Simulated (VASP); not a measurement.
# RbAgH2 (alpha-NaFeO2 type (invented)) in VASP: further runs

The runs below take RbAgH2 (alpha-NaFeO2 type (invented)) through single point, with PBE.

Program: VASP 6.6.1. These are calculated values, not measurements. Logs are shortened: lines on timing, memory, paths and dates and some standing lists are left out, and cuts for length are marked.

## (1) The cell of the first run

Symmetry: R-3m, No. 166, trigonal system. Conventional cell: a = 3.514 Å, b = 3.514 Å, c = 18.422 Å, α = 90.00°, β = 90.00°, γ = 120.00°. Rb (site symmetry -3m) has 6 H at 2.88 Å and 6 Rb at 3.51 Å and 6 Ag at 3.68 Å within 3.8 Å. Within 3.0 Å of Ag (site symmetry -3m) lie 6 H at 2.28 Å. H (site symmetry 3m) has 3 Ag at 2.28 Å and 3 Rb at 2.88 Å and 3 H at 2.89 Å within 3.0 Å.

## (2) Single point, PBE (strain zz of +0.005, then relaxed in part)

INCAR reads:

```
PREC = Accurate
ENCUT = 520
EDIFF = 1E-7
ISMEAR = 0
SIGMA = 0.01
LREAL = F
LASPH = T
NELM = 80
ALGO = Normal
ISIF = 2
LWAVE = F
LCHARG = T
GGA = PE
LELF = T
LVHAR = T
NBANDS = 19
```

KPOINTS reads:

```
regular mesh
0
Gamma
  9 9 9
```

POSCAR reads:

```
RbAgH2
1.0
    1.7569251914      1.0143612322      6.1405643085
   -1.7569251914      1.0143612322      6.1405643085
    0.0000000000     -2.0287224644      6.1405643085
Rb Ag H
1 1 2
Direct
    1.0000000000      0.0000000000      0.0000000000
    0.5000000000      0.5000000000      0.5000000000
    0.2226933524      0.2226933524      0.2226933524
    0.7773066476      0.7773066476      0.7773066476
```

Potentials or basis: VASP PAW PBE potentials, release 64 (Rb_sv, Ag, H).

Run with:

```sh
> cat potpaw_PBE.64/Rb_sv/POTCAR potpaw_PBE.64/Ag/POTCAR potpaw_PBE.64/H/POTCAR > POTCAR
> mpirun -np 1 vasp_std > vasp.out
```

OUTCAR:

```text
PREC = Accurate
   ENCUT = 520
   EDIFF = 1E-7
   ISMEAR = 0
   LREAL = F
   LASPH = T
   NELM = 80
   ISIF = 2
   GGA = PE

 ion  position               nearest neighbor table
   1  0.000  0.000  0.000-   4 2.88   3 2.88   4 2.88   4 2.88   3 2.88   3 2.88   2 3.68   2 3.68
                             2 3.68   2 3.68   2 3.68   2 3.68
   2  0.500  0.500  0.500-   1 3.68   1 3.68   1 3.68   1 3.68   1 3.68   1 3.68
   3  0.223  0.223  0.223-   1 2.88   1 2.88   1 2.88
   4  0.777  0.777  0.777-   1 2.88   1 2.88   1 2.88

  LATTYP: Found a trigonal (rhomboedric) cell.
 ALAT       =     6.4670120507
 COS(alpha) =     0.8523854404

  Lattice vectors:

 A1 = (   1.7569251914,   1.0143612322,   6.1405643085)
 A2 = (  -1.7569251914,   1.0143612322,   6.1405643085)
 A3 = (   0.0000000000,  -2.0287224644,   6.1405643085)

Analysis of symmetry for initial positions (statically):
=====================================================================
 Subroutine PRICEL returns:
 Original cell was already a primitive cell.

 Routine SETGRP: Setting up the symmetry group for a
 trigonal (rhombohedral) supercell.

 Subroutine GETGRP returns: Found 12 space group operations
 (whereof 12 operations were pure point group operations)
 out of a pool of 12 trial point group operations.

The static configuration has the point symmetry D_3d.

Analysis of symmetry for dynamics (positions and initial velocities):
=====================================================================
 Subroutine PRICEL returns:
 Original cell was already a primitive cell.

 Routine SETGRP: Setting up the symmetry group for a
 trigonal (rhombohedral) supercell.

 Subroutine GETGRP returns: Found 12 space group operations
 (whereof 12 operations were pure point group operations)
 out of a pool of 12 trial point group operations.

The dynamic configuration has the point symmetry D_3d.

 Subroutine INISYM returns: Found 12 space group operations
 (whereof 12 operations are pure point group operations),
 and found     1 'primitive' translations

----------------------------------------------------------------------------------------

                                     Primitive cell

  volume of cell :      65.6607

  direct lattice vectors                    reciprocal lattice vectors
     1.756925191  1.014361232  6.140564309     0.284588099  0.164307015  0.054283827
    -1.756925191  1.014361232  6.140564309    -0.284588099  0.164307015  0.054283827
     0.000000000 -2.028722464  6.140564309     0.000000000 -0.328614031  0.054283827

  length of vectors
     6.467012051  6.467012051  6.467012051     0.333067433  0.333067433  0.333067433

  position of ions in fractional coordinates (direct lattice)
     0.000000000  0.000000000  0.000000000
     0.500000000  0.500000000  0.500000000
     0.222693352  0.222693352  0.222693352
     0.777306648  0.777306648  0.777306648

  ion indices of the primitive-cell ions
   primitive index   ion index
                 1           1
                 2           2
                 3           3
                 4           4

----------------------------------------------------------------------------------------

 KPOINTS: regular mesh

Automatic generation of k-mesh.
 Grid dimensions read from file:
 generate k-points for:    9    9    9

 Generating k-lattice:

  Cartesian coordinates                     Fractional coordinates (reciprocal lattice)
     0.031620900  0.018256335  0.006031536     0.111111111 -0.000000000  0.000000000
    -0.031620900  0.018256335  0.006031536    -0.000000000  0.111111111  0.000000000
     0.000000000 -0.036512670  0.006031536     0.000000000  0.000000000  0.111111111

  Length of vectors
     0.037007493  0.037007493  0.037007493

  Shift w.r.t. Gamma in fractional coordinates (k-lattice)
     0.000000000  0.000000000  0.000000000

 Subroutine IBZKPT returns following result:
 ===========================================

 Found     85 irreducible k-points:

 Following reciprocal coordinates:
            Coordinates               Weight
  0.000000  0.000000  0.000000      1.000000
  0.111111 -0.000000  0.000000      6.000000
  0.222222 -0.000000  0.000000      6.000000
  0.333333 -0.000000 -0.000000      6.000000
  0.444444 -0.000000  0.000000      6.000000
  0.111111  0.111111  0.000000      6.000000
[... 16 lines left out ...]
 -0.333333  0.333333  0.000000      6.000000
  0.444444  0.444444  0.000000      6.000000
 [... further k-points ...]
   k-points           NKPTS =     85   k-points in BZ     NKDIM =     85   number of bands    NBANDS=     19
   number of dos      NEDOS =    301   number of ions     NIONS =      4
   total plane-waves  NPLWV = 110592
   dimension x,y,z NGX =    48 NGY =   48 NGZ =   48
   dimension x,y,z NGXF=    96 NGYF=   96 NGZF=   96
   ions per type =               1   1   2
   NGX,Y,Z   is equivalent  to a cutoff of  12.34, 12.34, 12.34 a.u.
   NGXF,Y,Z  is equivalent  to a cutoff of  24.68, 24.68, 24.68 a.u.
 SYSTEM =  unknown system
   PREC   = accura    normal or accurate (medium, high low for compatibility)
   ISTART =      0    job   : 0-new  1-cont  2-samecut
   ICHARG =      2    charge: 1-file 2-atom 10-const
   ISPIN  =      1    spin polarized calculation?
   LNONCOLLINEAR =      F non collinear calculations
   LSORBIT =      F    spin-orbit coupling
   LASPH  =      T    aspherical Exc in radial PAW
   ENCUT  =  520.0 eV  38.22 Ry    6.18 a.u.  12.02 12.02 12.02*2*pi/ulx,y,z
   NELM   =     80;   NELMIN=  2; NELMDL= -5     # of ELM steps
   EDIFF  = 0.1E-06   stopping-criterion for ELM
   LREAL  =      F    real-space projection
   EDIFFG = 0.1E-05   stopping-criterion for IOM
   NSW    =      0    number of steps for IOM
   IBRION =     -1    ionic relax: 0-MD 1-quasi-New 2-CG
   NFREE  =      0    steps in history (QN), initial steepest desc. (CG)
   ISIF   =      2    stress and relaxation
   ISYM   =      2    0-nonsym 1-usesym 2-fastsym
   POTIM  = 0.5000    time-step for ionic-motion
   TEBEG  =    0.0;   TEEND  =   0.0 temperature during run
   PSTRESS=    0.0 pullay stress
   NELECT =      22.0000    total number of electrons
   NUPDOWN=      -1.0000    fix difference up-down
   EMIN   =  10.00;   EMAX   =-10.00  energy-range for DOS
   EFERMI =   0.00;   METHOD = LEGACY
   ISMEAR =     0;   SIGMA  =   0.01  broadening in eV -4-tet -1-fermi 0-gaus
   EFERMI_NEDOS =   21; number of points for ismear=-14 and -15
   IALGO  =     38    algorithm
   IMIX   =      4    mixing-type and parameters
     AMIX     =   0.40;   BMIX     =  1.00
     AMIX_MAG =   1.60;   BMIX_MAG =  1.00
  volume/ion in A,a.u.               =      16.42       110.78
  Fermi-wavevector in a.u.,A,eV,Ry     =   1.137053  2.148718 17.590819  1.292889
  Thomas-Fermi vector in A             =   2.273758
   LORBIT       =      0    0 simple, 1 ext, 2 COOP (PROOUT), +10 PAW based schemes
   GGA     = PE    functional components
   LHFCALC =     F    Hartree Fock is set to
   AEXX    =    0.0000 exact exchange contribution
   IVDW    =     0    specifies the selected vdW correction
   LEPSILON=     F    determine dielectric tensor
   LRPA    =     F    only Hartree local field effects (RPA)
 non-spin polarized calculation
 Gauss-broadening in eV      SIGMA  =   0.01
  energy-cutoff  :      520.00
  volume of cell :       65.66
 maximum number of plane-waves:      1820
   NGX = 25   NGY = 25   NGZ = 25

 number of electron      22.0000000 magnetization

 Free energy of the ion-electron system (eV)
  ---------------------------------------------------
  ext. energy  EPLUGINS =         0.00000000
  ---------------------------------------------------
  free energy    TOTEN  =        -9.30255514 eV

  energy without entropy =       -9.30255514  energy(sigma->0) =       -9.30255514

 E-fermi :   2.7090     XC(G=0):  -9.2307

 val. band max:        2.6093939472   @ k =  -0.4444   0.1111   0.1111
 cond. band min:       3.9089476117   @ k =  -0.3333  -0.3333   0.2222
 fundamental gap:      1.2995536645
 Fermi energy:         2.7090048727

 k-point     1 :       0.0000    0.0000    0.0000
  band No.  band energies     occupation
      1     -25.2700      2.00000
      2      -9.3316      2.00000
      3      -8.6657      2.00000
      4      -8.6657      2.00000
      5      -3.4638      2.00000
      6      -1.0097      2.00000
[... 11 lines left out ...]
     18      11.6853      0.00000
     19      11.6853      0.00000

 k-point     2 :       0.1111   -0.0000    0.0000
  band No.  band energies     occupation
      1     -25.2443      2.00000
      2      -9.2897      2.00000
      3      -8.8868      2.00000
      4      -8.7093      2.00000
      5      -3.2389      2.00000
      6      -0.9579      2.00000
[... 11 lines left out ...]
     18      11.1681      0.00000
     19      11.3091      0.00000

 k-point     3 :       0.2222   -0.0000    0.0000
  band No.  band energies     occupation
      1     -25.1781      2.00000
      2      -9.3993      2.00000
      3      -9.1801      2.00000
      4      -8.8172      2.00000
      5      -2.6528      2.00000
      6      -1.3497      2.00000
[... 11 lines left out ...]
     18      10.2747      0.00000
     19      11.5533      0.00000

 k-point     4 :       0.3333   -0.0000   -0.0000
  band No.  band energies     occupation
      1     -25.1012      2.00000
      2      -9.9212      2.00000
      3      -9.0492      2.00000
      4      -8.9355      2.00000
      5      -2.1373      2.00000
      6      -1.3647      2.00000
[... 407 lines left out ...]
     18      10.2322      0.00000
     19      13.0835      0.00000

 k-point    23 :      -0.3333    0.3333    0.0000
  band No.  band energies     occupation
      1     -25.0137      2.00000
      2      -9.8140      2.00000
      3      -9.8112      2.00000
      4      -8.8935      2.00000
      5      -1.7034      2.00000
      6      -1.7015      2.00000
[... 11 lines left out ...]
     18      10.1121      0.00000
     19      12.7192      0.00000

 k-point    24 :       0.4444    0.4444    0.0000
  band No.  band energies     occupation
      1     -25.0499      2.00000
      2     -10.2305      2.00000
      3      -9.0094      2.00000
      4      -8.9567      2.00000
      5      -2.2846      2.00000
      6      -1.1070      2.00000
[... 11 lines left out ...]
     18      10.7908      0.00000
     19      11.1804      0.00000

 [... further k-points ...]
[... 5 lines left out ...]
  --------------------------------------------------------------------------------------
  -------------------------------------------------------------------------------------
  Total       -0.0392116     -0.0392116     -0.1560786      0.0000000      0.0000000      0.0000000
  in kB       -0.9567972     -0.9567972     -3.8084524      0.0000000      0.0000000      0.0000000
  external PRESSURE =      -1.9073489 kB  Pullay stress =       0.0000000 kB

 VOLUME and BASIS-vectors are now :
 -----------------------------------------------------------------------------
  energy-cutoff  :      520.00
  volume of cell :       65.66
      direct lattice vectors                 reciprocal lattice vectors
     1.756925191  1.014361232  6.140564309     0.284588099  0.164307015  0.054283827
    -1.756925191  1.014361232  6.140564309    -0.284588099  0.164307015  0.054283827
     0.000000000 -2.028722464  6.140564309     0.000000000 -0.328614031  0.054283827

 POSITION                                       TOTAL-FORCE (eV/Angst)
 -----------------------------------------------------------------------------------
      0.00000      0.00000      0.00000         0.000000      0.000000     -0.000000
      0.00000      0.00000      9.21085        -0.000000      0.000000      0.000000
      0.00000      0.00000      4.10239         0.000000      0.000000     -0.000667
      0.00000      0.00000     14.31930         0.000000     -0.000000      0.000667
 -----------------------------------------------------------------------------------
    total drift:                                0.000000      0.000000     -0.000000

  FREE ENERGIE OF THE ION-ELECTRON SYSTEM (eV)
  ---------------------------------------------------
  free  energy   TOTEN  =        -9.3025551413 eV

  energy  without entropy=       -9.3025551413  energy(sigma->0) =       -9.30255514
```

Run time: 2.2 min. Hardware: 1 thread of Intel Xeon 6975P-C (Granite Rapids), shared host; peak memory 0.38 GiB.

Results:

```yaml
Free_energy: -9.3026 eV
Pressure: -0.2 GPa
Band_gap_on_the_k_mesh: 1.30 eV (least direct gap 1.40 eV)
```

Levels at points of the mesh, in eV from the valence-band top:
| k point | band 9 | band 10 | band 11 | band 12 | band 13 | band 14 |
| --- | --- | --- | --- | --- | --- | --- |
| (0.00, 0.00, 0.00) | -3.08 | -3.08 | -1.95 | 1.52 | 6.02 | 6.02 |

Caveat: the cell differs from its parent crystal (strain zz of +0.005, then relaxed in part); an odd mesh through Γ misses points on the zone boundary, where band edges can lie.

## (3) Single point, PBE (strain xx of -0.005, then relaxed in part)

Edit INCAR of step 2 so:

```diff
@@ -2,3 +2,3 @@
 ENCUT = 520
-EDIFF = 1E-7
+EDIFF = 1E-6
 ISMEAR = 0
@@ -7,3 +7,3 @@
 LASPH = T
-NELM = 80
+NELM = 60
 ALGO = Normal
```

KPOINTS reads:

```
Automatic mesh
0
Gamma
  9 9 9
```

POSCAR reads:

```
RbAgH2
1.0
    1.7481405655      1.0143612322      6.1100142373
   -1.7481405655      1.0143612322      6.1100142373
    0.0000000000     -2.0287224644      6.1100142373
Rb Ag H
1 1 2
Direct
    1.0000000000      0.0000000000      0.0000000000
    0.5000000000      0.5000000000      0.5000000000
    0.2196293671      0.2196293671      0.2287204889
    0.7803706329      0.7803706329      0.7712795111
```

Potentials or basis: VASP PAW PBE potentials, release 64 (Rb_sv, Ag, H).

Run with:

```sh
> cat potpaw_PBE.64/Rb_sv/POTCAR potpaw_PBE.64/Ag/POTCAR potpaw_PBE.64/H/POTCAR > POTCAR
> mpirun -np 1 vasp_std > vasp.out
```

It took 4.9 min on 1 thread of Intel Xeon 6975P-C (Granite Rapids), shared host; peak memory 0.51 GiB.

The run converged. Its results:

| Property | Result |
| --- | --- |
| Free energy | -9.3027 eV |
| Pressure | 0.1 GPa |
| Band gap on the k mesh | 1.23 eV (least direct gap 1.34 eV) |

Stress tensor (GPa, compression positive):
```
-0.05  0.00  0.00
 0.00  0.37 -0.09
 0.00 -0.09  0.09
```

Levels at points of the mesh, in eV from the valence-band top:
```
           k point  band 7  band 8  band 9  band 10  band 11  band 12  band 13  band 14  band 15  band 16
(0.00, 0.00, 0.00)   -3.41   -3.39   -3.15    -3.15    -2.00     1.50     5.95     6.03     7.55     7.73
```

Caveat: the cell differs from its parent crystal (strain xx of -0.005, then relaxed in part); an odd mesh through Γ misses points on the zone boundary, where band edges can lie.
